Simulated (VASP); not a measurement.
# Ru4Pb in VASP: single point with PBE

Aim: the single point of Ru4Pb with PBE.

Program: VASP 6.6.1. These are calculated values, not measurements. Logs are shortened: lines on timing, memory, paths and dates and some standing lists are left out, and cuts for length are marked.

### Step 1. The cell of the first run

The cell holds a slab with vacuum, 5 atoms: a = 2.700 Å, b = 2.700 Å, c = 25.415 Å, α = 90.00°, β = 90.00°, γ = 60.00°.

### Step 2. Single point, PBE

Contents of INCAR:

```
SYSTEM = Ru4Pb
PREC = Accurate
ENCUT = 520
EDIFF = 1E-7
ISMEAR = -1
SIGMA = 0.1
LREAL = .False.
LASPH = .True.
NELM = 100
ALGO = Normal
ISIF = 2
LWAVE = .False.
LCHARG = .False.
LDIPOL = .True.
IDIPOL = 3
DIPOL = 0.5 0.5 0.498
GGA = PE
NBANDS = 43
```

Contents of KPOINTS:

```
Automatic mesh
0
Gamma
  12 12 1
  0 0 0
```

Contents of POSCAR:

```
Ru4Pb
1.0
    2.7000000000      0.0000000000      0.0000000000
    1.3500000000      2.3382685902      0.0000000000
    0.0000000000      0.0000000000     25.4152000000
Ru Pb
4 1
Direct
    0.6666666667      0.6666666667      0.3265762221
    0.0000000000      0.0000000000      0.4107148478
    0.6666666667      0.6666666667      0.4953285483
    0.0000000000      0.0000000000      0.5780143418
    0.3333333333      0.3333333333      0.6804428293
```

Potentials or basis: VASP PAW PBE potentials, release 64 (Ru_pv, Pb_d).

Started as:

```bash
cat potpaw_PBE.64/Ru_pv/POTCAR potpaw_PBE.64/Pb_d/POTCAR > POTCAR
mpirun -np 1 vasp_std > vasp.out
```

OUTCAR:

```text
SYSTEM = Ru4Pb
   PREC = Accurate
   ENCUT = 520
   EDIFF = 1E-7
   ISMEAR = -1
   LREAL = .False.
   LASPH = .True.
   NELM = 100
   ISIF = 2
   GGA = PE

 ion  position               nearest neighbor table
   1  0.667  0.667  0.327-   2 2.65   2 2.65   2 2.65
   2  0.000  0.000  0.411-   1 2.65   1 2.65   1 2.65   3 2.66   3 2.66   3 2.66
   3  0.667  0.667  0.495-   4 2.62   4 2.62   4 2.62   2 2.66   2 2.66   2 2.66
   4  0.000  0.000  0.578-   3 2.62   3 2.62   3 2.62   5 3.03   5 3.03   5 3.03
   5  0.333  0.333  0.680-   4 3.03   4 3.03   4 3.03

  LATTYP: Found a hexagonal cell.
 ALAT       =     2.7000000000
 C/A-ratio  =     9.4130370371

  Lattice vectors:

 A1 = (  -1.3500000000,  -2.3382685902,   0.0000000000)
 A2 = (   2.7000000000,   0.0000000000,   0.0000000000)
 A3 = (   0.0000000000,   0.0000000000,  25.4152000000)

Analysis of symmetry for initial positions (statically):
=====================================================================
 Subroutine PRICEL returns:
 Original cell was already a primitive cell.

 Routine SETGRP: Setting up the symmetry group for a
 hexagonal supercell.

 Subroutine GETGRP returns: Found  6 space group operations
 (whereof  6 operations were pure point group operations)
 out of a pool of 24 trial point group operations.

The static configuration has the point symmetry C_3v.

Analysis of symmetry for dynamics (positions and initial velocities):
=====================================================================
 Subroutine PRICEL returns:
 Original cell was already a primitive cell.

 Routine SETGRP: Setting up the symmetry group for a
 hexagonal supercell.

 Subroutine GETGRP returns: Found  6 space group operations
 (whereof  6 operations were pure point group operations)
 out of a pool of 24 trial point group operations.

The dynamic configuration has the point symmetry C_3v.

 Subroutine INISYM returns: Found  6 space group operations
 (whereof  6 operations are pure point group operations),
 and found     1 'primitive' translations

----------------------------------------------------------------------------------------

                                     Primitive cell

  volume of cell :     160.4544

  direct lattice vectors                    reciprocal lattice vectors
     2.700000000  0.000000000  0.000000000     0.370370370 -0.213833433  0.000000000
     1.350000000  2.338268590  0.000000000     0.000000000  0.427666866  0.000000000
     0.000000000  0.000000000 25.415200000     0.000000000  0.000000000  0.039346533

  length of vectors
     2.700000000  2.700000000 25.415200000     0.427666866  0.427666866  0.039346533

  position of ions in fractional coordinates (direct lattice)
     0.666666667  0.666666667  0.326576222
     0.000000000  0.000000000  0.410714848
     0.666666667  0.666666667  0.495328548
     0.000000000  0.000000000  0.578014342
     0.333333333  0.333333333  0.680442829

  ion indices of the primitive-cell ions
   primitive index   ion index
                 1           1
                 2           2
                 3           3
                 4           4
                 5           5

----------------------------------------------------------------------------------------

 KPOINTS: Automatic mesh

Automatic generation of k-mesh.
 Grid dimensions read from file:
 generate k-points for:   12   12    1

 Generating k-lattice:

  Cartesian coordinates                     Fractional coordinates (reciprocal lattice)
     0.030864198 -0.017819453  0.000000000     0.083333333  0.000000000  0.000000000
     0.000000000  0.035638906  0.000000000     0.000000000  0.083333333  0.000000000
     0.000000000  0.000000000  0.039346533     0.000000000  0.000000000  1.000000000

  Length of vectors
     0.035638906  0.035638906  0.039346533

  Shift w.r.t. Gamma in fractional coordinates (k-lattice)
     0.000000000  0.000000000  0.000000000

 Subroutine IBZKPT returns following result:
 ===========================================

 Found     19 irreducible k-points:

 Following reciprocal coordinates:
            Coordinates               Weight
  0.000000  0.000000  0.000000      1.000000
  0.083333  0.000000  0.000000      6.000000
  0.166667  0.000000  0.000000      6.000000
  0.250000  0.000000  0.000000      6.000000
  0.333333  0.000000  0.000000      6.000000
  0.416667 -0.000000  0.000000      6.000000
[... 11 lines left out ...]
 -0.416667  0.250000  0.000000     12.000000
 -0.333333  0.333333  0.000000      2.000000
   k-points           NKPTS =     19   k-points in BZ     NKDIM =     19   number of bands    NBANDS=     43
   number of dos      NEDOS =    301   number of ions     NIONS =      5
   total plane-waves  NPLWV =  76800
   dimension x,y,z NGX =    20 NGY =   20 NGZ =  192
   dimension x,y,z NGXF=    40 NGYF=   40 NGZF=  384
   ions per type =               4   1
   NGX,Y,Z   is equivalent  to a cutoff of  12.31, 12.31, 12.56 a.u.
   NGXF,Y,Z  is equivalent  to a cutoff of  24.63, 24.63, 25.12 a.u.
 SYSTEM =  Ru4Pb
   PREC   = accura    normal or accurate (medium, high low for compatibility)
   ISTART =      0    job   : 0-new  1-cont  2-samecut
   ICHARG =      2    charge: 1-file 2-atom 10-const
   ISPIN  =      1    spin polarized calculation?
   LNONCOLLINEAR =      F non collinear calculations
   LSORBIT =      F    spin-orbit coupling
   LASPH  =      T    aspherical Exc in radial PAW
   ENCUT  =  520.0 eV  38.22 Ry    6.18 a.u.   5.02  5.02 47.26*2*pi/ulx,y,z
   NELM   =    100;   NELMIN=  2; NELMDL= -5     # of ELM steps
   EDIFF  = 0.1E-06   stopping-criterion for ELM
   LREAL  =      F    real-space projection
   EDIFFG = 0.1E-05   stopping-criterion for IOM
   NSW    =      0    number of steps for IOM
   IBRION =     -1    ionic relax: 0-MD 1-quasi-New 2-CG
   NFREE  =      0    steps in history (QN), initial steepest desc. (CG)
   ISIF   =      2    stress and relaxation
   ISYM   =      2    0-nonsym 1-usesym 2-fastsym
   POTIM  = 0.5000    time-step for ionic-motion
   TEBEG  =    0.0;   TEEND  =   0.0 temperature during run
   PSTRESS=    0.0 pullay stress
   NELECT =      70.0000    total number of electrons
   NUPDOWN=      -1.0000    fix difference up-down
   EMIN   =  10.00;   EMAX   =-10.00  energy-range for DOS
   EFERMI =   0.00;   METHOD = LEGACY
   ISMEAR =    -1;   SIGMA  =   0.10  broadening in eV -4-tet -1-fermi 0-gaus
   EFERMI_NEDOS =   21; number of points for ismear=-14 and -15
   IALGO  =     38    algorithm
   IMIX   =      4    mixing-type and parameters
     AMIX     =   0.40;   BMIX     =  1.00
     AMIX_MAG =   1.60;   BMIX_MAG =  1.00
  volume/ion in A,a.u.               =      32.09       216.56
  Fermi-wavevector in a.u.,A,eV,Ry     =   1.241625  2.346330 20.975169  1.541631
  Thomas-Fermi vector in A             =   2.376014
   LORBIT       =      0    0 simple, 1 ext, 2 COOP (PROOUT), +10 PAW based schemes
   GGA     = PE    functional components
   LHFCALC =     F    Hartree Fock is set to
   AEXX    =    0.0000 exact exchange contribution
   IVDW    =     0    specifies the selected vdW correction
   LEPSILON=     F    determine dielectric tensor
   LRPA    =     F    only Hartree local field effects (RPA)
 non-spin polarized calculation
  energy-cutoff  :      520.00
  volume of cell :      160.45
 maximum number of plane-waves:      4371
   NGX =  9   NGY =  9   NGZ = 95

 dipolmoment           0.000000      0.000000      0.033746 electrons x Angstroem

 number of electron      70.0000000 magnetization

 dipolmoment           0.000000      0.000000     -0.068125 electrons x Angstroem

 Free energy of the ion-electron system (eV)
  ---------------------------------------------------
  ext. energy  EPLUGINS =         0.00000000
  ---------------------------------------------------
  free energy    TOTEN  =       -36.63013775 eV

  energy without entropy =      -36.46480336  energy(sigma->0) =      -36.54747055

 E-fermi :   3.8339     XC(G=0):  -6.9792

 val. band max:        3.8039109280   @ k =   0.4167  -0.0000   0.0000
 cond. band min:       3.8554605209   @ k =   0.0833   0.0000   0.0000
 fundamental gap:      0.0515495929
 Fermi energy:         3.8339231372

 k-point     1 :       0.0000    0.0000    0.0000
  band No.  band energies     occupation
      1     -39.7821      2.00000
      2     -39.3651      2.00000
      3     -38.9789      2.00000
      4     -38.9789      2.00000
      5     -38.8981      2.00000
      6     -38.8981      2.00000
[... 35 lines left out ...]
     42       4.9642      0.00002
     43       4.9642      0.00002

 k-point     2 :       0.0833    0.0000    0.0000
  band No.  band energies     occupation
      1     -39.7641      2.00000
      2     -39.3666      2.00000
      3     -39.0215      2.00000
      4     -38.9940      2.00000
      5     -38.9818      2.00000
      6     -38.9086      2.00000
[... 35 lines left out ...]
     42       5.0249      0.00001
     43       5.8293      0.00000

 k-point     3 :       0.1667    0.0000    0.0000
  band No.  band energies     occupation
      1     -39.7150      2.00000
      2     -39.3905      2.00000
      3     -39.1461      2.00000
      4     -39.1069      2.00000
      5     -39.0346      2.00000
      6     -38.9380      2.00000
[... 35 lines left out ...]
     42       5.4380      0.00000
     43       6.6988      0.00000

 k-point     4 :       0.2500    0.0000    0.0000
  band No.  band energies     occupation
      1     -39.6539      2.00000
      2     -39.4887      2.00000
      3     -39.3234      2.00000
      4     -39.1943      2.00000
      5     -39.0886      2.00000
      6     -38.9789      2.00000
[... 633 lines left out ...]
     42       7.8838      0.00000
     43       8.5633      0.00000

 k-point    18 :      -0.4167    0.2500    0.0000
  band No.  band energies     occupation
      1     -39.6742      2.00000
      2     -39.6408      2.00000
      3     -39.4867      2.00000
      4     -39.3564      2.00000
      5     -39.3233      2.00000
      6     -39.2845      2.00000
[... 35 lines left out ...]
     42       9.6290      0.00000
     43      10.3813      0.00000

 k-point    19 :      -0.3333    0.3333    0.0000
  band No.  band energies     occupation
      1     -39.6126      2.00000
      2     -39.5999      2.00000
      3     -39.5653      2.00000
      4     -39.4000      2.00000
      5     -39.3225      2.00000
      6     -39.2850      2.00000
[... 35 lines left out ...]
     42      10.7770      0.00000
     43      10.7868      0.00000

------------------------ aborting loop because EDIFF is reached ----------------------------------------

 vacuum level on the upper side and lower side of the slab       (xc-potential included)        -1.058         0.854

  FORCE on cell =-STRESS in cart. coord.  units (eV):
  Direction    XX          YY          ZZ          XY          YZ          ZX
  --------------------------------------------------------------------------------------
  -------------------------------------------------------------------------------------
  Total       15.1334108     15.1334108     -0.9701983      0.0000000     -0.0000000      0.0000000
  in kB      151.1108717    151.1108717     -9.6876714      0.0000000     -0.0000000      0.0000000
  external PRESSURE =      97.5113574 kB  Pullay stress =       0.0000000 kB

 VOLUME and BASIS-vectors are now :
 -----------------------------------------------------------------------------
  energy-cutoff  :      520.00
  volume of cell :      160.45
      direct lattice vectors                 reciprocal lattice vectors
     2.700000000  0.000000000  0.000000000     0.370370370 -0.213833433  0.000000000
     1.350000000  2.338268590  0.000000000     0.000000000  0.427666866  0.000000000
     0.000000000  0.000000000 25.415200000     0.000000000  0.000000000  0.039346533

 POSITION                                       TOTAL-FORCE (eV/Angst)
 -----------------------------------------------------------------------------------
      2.70000      1.55885      8.30000         0.000000      0.000000      0.451668
      0.00000      0.00000     10.43840         0.000000      0.000000     -0.458228
      2.70000      1.55885     12.58887         0.000000     -0.000000      0.001529
      0.00000      0.00000     14.69035        -0.000000      0.000000     -0.005780
      1.35000      0.77942     17.29359        -0.000000     -0.000000      0.010811
 -----------------------------------------------------------------------------------
    total drift:                               -0.000000     -0.000000      0.000647

  FREE ENERGIE OF THE ION-ELECTRON SYSTEM (eV)
  ---------------------------------------------------
  free  energy   TOTEN  =       -36.6301377467 eV

  energy  without entropy=      -36.4648033595  energy(sigma->0) =      -36.54747055

 vacuum level on the upper side and lower side of the slab         6.803         8.756
```

It took 3.4 min on 1 thread of AMD EPYC 7R13 (Zen 3), shared host; peak memory 0.29 GiB.

What came out:

* Free energy: -36.6301 eV
* Largest force: 0.458 eV/Å
* Band gap on the k mesh: zero (bands 35 and 36 overlap by 2.23 eV)

Forces in eV/Å, atoms in the order of the input:
```
Ru   0.000  0.000  0.452
Ru   0.000  0.000 -0.458
Ru   0.000  0.000  0.002
Ru   0.000  0.000 -0.006
Pb   0.000  0.000  0.011
```

Levels at points of the mesh, in eV from the Fermi level:
```csv
k point,band 31,band 32,band 33,band 34,band 35,band 36,band 37,band 38,band 39,band 40
"(0.00, 0.00, 0.00)",-2.22,-1.97,-1.97,-1.23,-0.87,-0.87,0.08,0.08,0.67,0.87
"(0.50, 0.00, 0.00)",-1.17,-0.17,0.02,0.78,1.29,1.44,1.63,1.76,1.87,2.06
```

Caveat: spin-orbit coupling is left out, which moves the levels of the heavy elements.
